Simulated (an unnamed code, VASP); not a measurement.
**Ni (Ni(100) film of 2 layers): VASP beside the unnamed code**

Aim: how closely do two programs agree when they are given the same cell, functional and k mesh? The cell is taken from a series of runs on this material, whose earlier steps may have relaxed, scaled, displaced or heated it; both programs get it as it stands.

Calculated with the unnamed code; plane waves, with VASP 6.6.1 beside it; PBEsol.

## 1. The starting structure

The cell holds 2 atoms: 2 Ni. Its edges and angles: a = 2.350 Å, b = 2.350 Å, c = 27.320 Å, α = 90.0°, β = 90.0°, γ = 90.0°. It derives from Ni. Vacuum lies along c.

## 2. The unnamed code: zone-centre phonons, PBEsol

The unnamed code runs on its default PAW (the set named soft_2) files.

Second derivatives magnify differences that forces hide, and they need a tight electronic threshold.

input.yaml reads:

```yaml
crystal:
  lattice:
    - [2.3500444385, 0.0, 0.0]
    - [0.0, 2.3500444385, 0.0]
    - [0.0, 0.0, 27.3200001408]
  atoms:
    - { symbol: Ni, position: [0.0, 0.0, 0.2021776894], spin: 0.78 }
    - { symbol: Ni, position: [0.5, 0.5, 0.2648794092], spin: 0.78 }
  periodic: [true, true, false]
kpoints:
  mp_grid: { grid: [6, 6, 1] }
hamiltonian:
  xc: pbesol
scf:
  occupations: { method: gaussian, width: 0.15 }
output:
  eigenvalues: true
  populations: true
magnetization:
  spin_polarized: true
phonons:
  method: dfpt
  qmesh: [2, 2, 1]
  temperatures: { t_max: 1000, t_step: 50 }
  qpath:
    path: [[0.0, 0.0, 0.0], [0.0, 0.5, 0.0], [0.5, 0.5, 0.0], [0.0, 0.0, 0.0]]
    npoints: 10
```

The run is started by

```console
$ dft run input.yaml --threads 4 --pin off --max-ram 16384MiB --backend cpu --events-out ev --progress --plain --runs-dir out
```

Numbers of over 12 decimals in the logs are rounded to 6 here.

The log of the run:

```text
Warning: crystal.symmetry: narrowed to the stabiliser of the run's FFT grids — unitary ops 16 → 8. A phonons.method: dfpt run fills in the rows of the dynamical matrix that it does not solve by its symmetry operations, which is exact only for operations that map its FFT grids onto themselves: filled in by any other, the frequencies could depend on the order in which like atoms are typed, or, by more than the grids' own error, on where the crystal sits among the grids' points. Excluded: 8 operations. The run can therefore solve more perturbations, solve them on more k-points, or both, and cost more. [rest of the remark cut]
Engine: dft, aarch64-unknown-linux-gnu
Pseudopotentials: kind: paw
Pseudopotential: Ni, paw, valence charge 18, recommended cutoff 420 eV (normal), Ni.paw
Functional definition: PBEsol
  exchange = pbesol_x
  correlation = pbesol_c
Crystal: 2 atoms, lattice volume = 150.880 Å³
Basis set: ecut = 420 eV, 2927 PW (Γ), exchange–correlation on 32×32×384 points (8 copies of the dense FFT grid, shifted against one another)
Bands: 23, of which v1, the nominal top of the filled ones, is band 18 counted from 1 (17 counted from 0)
Symmetry: 16 space group operations
Space group: P4/nmm (ITA 129), of the structure as read, at distance tolerance 5.3e-5 Å
Magnetic group: BNS 129.411 (UNI 1071), of the structure as read, at distance tolerance 5.3e-5 Å
k-points: 10 of 36
Non-local potential: Ni, projectors of the file, l = 0: 3, l = 1: 2, l = 2: 3, l = 3: 1
PAW form: soft (Blöchl's): semilocal exchange-correlation on the pseudo side does not see the compensation charge
PAW frozen core: Ni, regenerated for the run's functional, and the local potential with it (the file was generated under x = pbe(κ = 0.804, μ = 0.219515), c = pbe(β = 0.066725))
PAW one-centre angular grid: Ni, 590 points (default); XC on 64 Gauss nodes
Initial density: superposition of atomic densities (neutral atoms: chi_scale 0, normalization atom)
Starting moments: Σ|m| = 1.56 μB on 2 of 2 sites
Initial wavefunctions: pseudopotential atomic-orbital guess
Functional: x = pbesol(κ = 0.804, μ = 0.123457), c = pbesol(β = 0.046)
SCF 1 converged in 10 iterations: F = -11608.106018 eV  dr2 = 2.89e-9
  greatest PAW one-centre occupation: 1.001 electrons in one spin orbital (limit 2), on the Ni atom at site 1 (counted from 0), in its partial waves of l = 1
a single point of the input's cell can leave the moments in the input for a lower state (scf.lower_state_search): this run first made a single point of its cell. This run's own SCFs start from the density of the state that the single point found, with the moments in the input. The single point stayed on the moments in the input.
k-points: 10 of 36 (irreducible under 8 space group operations)
Initial density: read from a saved state, or passed on in memory by an earlier SCF of this step, an earlier step, the calling program or the single point that the run made first
Stability of the state it starts from, as read at its close in the collinear treatment: not read negative (Ritz values of 1 − χ₀K, real part plus size of imaginary part, from 0.83 to 1.1, by its mixing steps under the symmetry group of the SCF that read it); its run was given moments
Starting moments: Σ|m| = 1.56 μB on 2 of 2 sites; this step starts from the density that it was given
iter 1 solved again at ethr=2.89e-6 eV; its pass at ethr=3.10e-3 eV (dr2=1.04e-3 eV) is discarded
SCF iter   1: F=—  HF=-11608.106014 eV  |F-HF|=—  |Δ(HF+E_count)|=         —  Δρ=5.39e-6 (↑1.66e-6 ↓5.39e-6)  dr2=1.73e-8  dr2_m=7.73e-9  M=1.354 μB ∫|m|=1.565 μB  β_m=0.65  ethr=2.89e-6  ⟨swp⟩=4.5  Hψ=4936  notcnv=0
eigensolver tolerance schedule: the retry pair's looser diagonalisation over-reported the residual by 60209.80 of it (diagonalisation noise at an unbounded share of the residual, at the tolerance the schedule requests for it); recorded, not acted on — ethr = c·dr2/N_el stays at c = 1.0e-1
preconditioner: auto → LDOS  [metal: Δε(μ)=0.072 eV  Ē_g=7.226 eV  σ=0.150 eV  W_gap=0.26  n_scr=12 (ndim 8)  ℏωp=13.5 eV  f_vac=0.797  D(μ)=1.95/eV (n_scr^D=12)]
spin=Collinear: LDOS preconditioning applied to the charge; magnetization (m = ρ↑ − ρ↓) channel mixes plain (no charge-response kernel on spin).
SCF iter   2: F=—  HF=-11608.106018 eV  |F-HF|=—  |Δ(HF+E_count)|=   3.28e-6  Δρ=7.60e-6 (↑7.60e-6 ↓5.58e-6)  dr2=1.16e-7  dr2_m=2.31e-9  M=1.354 μB ∫|m|=1.564 μB  β_m=0.30  ethr=4.80e-11  ⟨swp⟩=6.4  Hψ=1935  notcnv=0
SCF iter   3: F=—  HF=-11608.106018 eV  |F-HF|=—  |Δ(HF+E_count)|=   4.28e-8  Δρ=2.97e-6 (↑2.97e-6 ↓1.17e-6)  dr2=7.97e-9  dr2_m=2.85e-9  M=1.354 μB ∫|m|=1.564 μB  β_m=0.65  ethr=4.80e-11  ⟨swp⟩=2.9  Hψ=934  notcnv=0
SCF iter   4: F=—  HF=-11608.106018 eV  |F-HF|=—  |Δ(HF+E_count)|=   1.81e-9  Δρ=2.07e-6 (↑1.09e-6 ↓2.07e-6)  dr2=6.77e-9  dr2_m=3.67e-10  M=1.354 μB ∫|m|=1.564 μB  β_m=0.62  ethr=2.21e-11  ⟨swp⟩=3.0  Hψ=1023  notcnv=0
SCF iter   5: F=—  HF=-11608.106018 eV  |F-HF|=—  |Δ(HF+E_count)|=  9.64e-11  Δρ=1.15e-6 (↑7.03e-7 ↓1.15e-6)  dr2=1.82e-9  dr2_m=7.41e-11  M=1.354 μB ∫|m|=1.564 μB  β_m=0.59  ethr=1.88e-11  ⟨swp⟩=2.6  Hψ=701  notcnv=0
SCF iter   6: F=—  HF=-11608.106018 eV  |F-HF|=—  |Δ(HF+E_count)|=  4.00e-10  Δρ=6.57e-7 (↑4.77e-7 ↓6.57e-7)  dr2=6.49e-10  dr2_m=1.48e-11  M=1.354 μB ∫|m|=1.564 μB  β_m=0.50  ethr=5.05e-12  ⟨swp⟩=2.8  Hψ=788  notcnv=0
SCF iter   7: F=—  HF=-11608.106018 eV  |F-HF|=—  |Δ(HF+E_count)|=  3.33e-10  Δρ=3.05e-7 (↑2.67e-7 ↓3.05e-7)  dr2=1.68e-10  dr2_m=2.88e-12  M=1.354 μB ∫|m|=1.564 μB  β_m=0.42  ethr=1.80e-12  ⟨swp⟩=3.0  Hψ=899  notcnv=0
SCF iter   8: F=—  HF=-11608.106018 eV  |F-HF|=—  |Δ(HF+E_count)|=  1.64e-11  Δρ=2.06e-7 (↑1.65e-7 ↓2.06e-7)  dr2=7.16e-11  dr2_m=1.05e-12  M=1.354 μB ∫|m|=1.564 μB  β_m=0.36  ethr=1.00e-12  ⟨swp⟩=1.6  Hψ=551  notcnv=0
SCF iter   9: F=-11608.106018 eV  HF=-11608.106018 eV  |F-HF|=3.82e-11  |Δ(HF+E_count)|=  6.55e-11  Δρ=5.62e-8 (↑4.59e-8 ↓5.62e-8)  dr2=4.88e-12  dr2_m=1.33e-13  M=1.354 μB ∫|m|=1.564 μB  ethr=1.00e-12  ⟨swp⟩=13.2  Hψ=3752  notcnv=0
SCF 2 converged in 9 iterations: F = -11608.106018 eV  dr2 = 4.88e-12
NSCF: frozen V_eff on 10 k-points
WARN: eigensolver did not converge (σ=↑ k=5): 1 band(s) unlocked after 2 eigensolves, warm-restarted (20 sweeps on the last) at ethr=1.83e-12 eV (storage-precision floor; scheduled 1.00e-12 eV) (lowest unlocked band 22, counted from 0; max residual 9.78e-6 eV among the unlocked bands, 9.78e-6 eV over every band; other slots of this pass that fall short are told together in one closing line; warning suppressed until the next SCF loop or pass starts)
WARN: eigensolver did not converge in 5 slots of this pass, the one above among them; of largest residual over every band (σ=↓ k=2): 1 band(s) unlocked (lowest unlocked band 22, counted from 0; max residual 2.24e-4 eV among the unlocked bands, 2.24e-4 eV over every band); of lowest unlocked band (σ=↑ k=5): band 22
NSCF: frozen V_eff on 16 k-points
DFPT response loops at q = (0, 0, 0) (fractional): preconditioner auto → none (partly filled bands, converged f_vac=0.797); β = 0.30; Anderson in place of MSR1
NSCF: frozen V_eff on 32 k-points
DFPT response loops at q = (0, -0.5, 0) (fractional): mixed as the last ones told, above
NSCF: frozen V_eff on 32 k-points
DFPT response loops at q = (-0.5, -0.5, 0) (fractional): mixed as the last ones told, above
SCF converged after 9 iterations
Magnetization: 1.3541 μB (18.6770 up, 17.3230 down)
Absolute magnetization: 1.5659 μB (∫|ρ↑−ρ↓|, with the PAW one-centre terms)
Spin contamination: 0.0178 ħ² per cell (⟨S²⟩ above its minimum at these occupations)
Per-site moments (μB) at R_I (Å): [(0.725881, 0.969393), (0.725881, 0.969393)]
Free energy (F): -11608.106018 eV
Harris-Foulkes:  -11608.106018 eV  (|F-HF|=3.82e-11)
Internal energy: -11608.084131 eV  (E = F + TS)
E sigma→0 (E₀):  -11608.095074 eV
Entropy (-TS):   -0.021887 eV (-10.943 meV/atom)
Fermi energy:    -5.296495 eV
--- Per-component energies (eV) ---
  E_band       = -1402.507516
  E_kinetic    = 565.598227
  E_local      = -129402.744225  (includes V_loc(G=0)·N_el)
  E_nonlocal   = 1278.339265
  E_hartree    = 63712.884329
  E_xc         = -166.882540
  E_vxc        = -215.870557  (∫ρ·V_xc dr)
  E_paw        = -3193.632547  (= ΣΔE_a)
  E_vpaw       = -1053.599913  (= ΣTr[D̂ρ^β])
  E_aug_tail   = 0.000963  (compensation charges beyond the density's cutoff)
  E_ewald      = 55597.957819
  E_core_change = 0.394578  (= ΣΔE_core)
  E_smearing   = -0.021887  (= −TS)
  E_closure    = 0.000000  (closes the sum)
  Σ components = -11608.106018   (vs F -11608.106018, Δ=0.00e0)
--- Band table (eV; the first three rows and the last of 20) ---
  k-point 0 ↑: bands = [... 14 lower, -6.9147, -6.6551, -6.1114, -5.8238, -5.8238, -5.7206, -4.1054, -0.2554, ... 1 higher]
  k-point 1 ↑: bands = [... 14 lower, -6.9270, -6.5550, -6.4498, -5.9264, -5.7763, -5.7419, -2.6823, 0.4713, ... 1 higher]
  k-point 2 ↑: bands = [... 14 lower, -7.0715, -6.9467, -6.1170, -6.1154, -5.7885, -4.1805, -0.1215, 1.9737, ... 1 higher]
  k-point 9 ↓: bands = [... 14 lower, -5.3515, -5.3515, -4.3962, -4.3962, 0.2673, 0.2673, 5.4816, 5.4816, ... 1 higher]
--- Phonons (Γ-DFPT): 4 representative perturbations + reference (Σ response iterations 38) ---
  ASR residual: 4.033e-5 → 0.000e0 eV/Å²; symmetrization residual: 9.407e-9 eV/Å²
  The last average, over the group as it would stand without the narrowing to the FFT grids, took up to 4.441e-16 eV/Å² of the zone centre's force constants
  ASR residual per site (eV/Å²): 4.03e-5 4.03e-5
  Γ frequencies (cm⁻¹): 0.00 0.00 0.00 190.18 190.18 256.58
--- Phonons (arbitrary-q DFPT): 3 irreducible q on the 2×2×1 mesh ---
  q = [0.0000, 0.0000, 0.0000] (star 1, of the zone-centre solve; hermiticity 2.65e-9, symmetrization 2.90e-13, taken by the last average 1.25e-16): -0.00 -0.00 0.00 190.18 190.18 256.58
  q = [0.0000, -0.5000, 0.0000] (star 2, 6 solved perturbations in 96 linear systems a pass and spin channel, the states on 16 of 36 k-point pairs; hermiticity 1.06e-7, symmetrization 1.60e-13, taken by the last average 5.44e-10): 101.52 101.52 162.61 162.61 304.24 304.24
  q = [-0.5000, -0.5000, 0.0000] (star 1, 4 solved perturbations in 52 linear systems a pass and spin channel, the states on 16 of 36 k-point pairs; hermiticity 7.77e-10, symmetrization 2.15e-10, taken by the last average 1.02e-9): 215.83 215.83 263.96 263.96 299.07 299.07
  sum rule: each row above includes the acoustic sum rule's correction from the zone centre's row sums; it moved no ω² by more than (0.43 cm⁻¹)²
  mesh force constants: q→R imaginary residual 1.58e-17; ASR residual 4.033e-5 → 0.000e0 eV/Å²; symmetrization residual 5.329e-15 eV/Å²
  interpolated dispersion: 31 rows × 6 modes
  density of states and harmonic sums: on the 26×26×1 q-mesh, interpolated from the force constants of a 2×2×1 supercell (no non-analytic term)
  largest difference from the sums on the solved wave vectors: F 1.38e-1 eV, S 2.02e-4 and C_V 6.42e-5 eV/K
  zero-point energy: 0.073437 eV/cell   skipped modes (ω ≤ 0): 3   left out of the sums: 7.40e-4 of the cell's modes: C_V's classical limit lies that fraction below 3 k_B per atom; for a crystal, a wire or a layer, F and S can be off by more, and a phonons.interpolated_qmesh denser along its periods is the remedy for the sampling
--- Löwdin populations: 2 sites ---
  site symbol       q [e]    m [muB]
     0     Ni     17.7952     0.7104
     1     Ni     17.7952     0.7104
  spilling = 0.011377 (of n_electrons = 36.000000)
```

Run time: 73 s. Hardware: 4 threads of Arm Neoverse V1, shared host; peak memory 1.4 GiB.

(Part 1 of 2 ends here.)

[Lines on the potential files, build, host, timing and source positions are cut from VASP's logs without a mark.]

[Logs are printed without paths, hosts, clocks, repeated set-up lines and the standing remarks that a program may print on its own settings, such as how far it seeks lower states.]

[Hosts, paths, dates, database ids (printed as entryN), source tags and the programs' standing remarks are cut or masked in the printed files.]

[VASP runs that did not converge can be left out without a line of their own.]
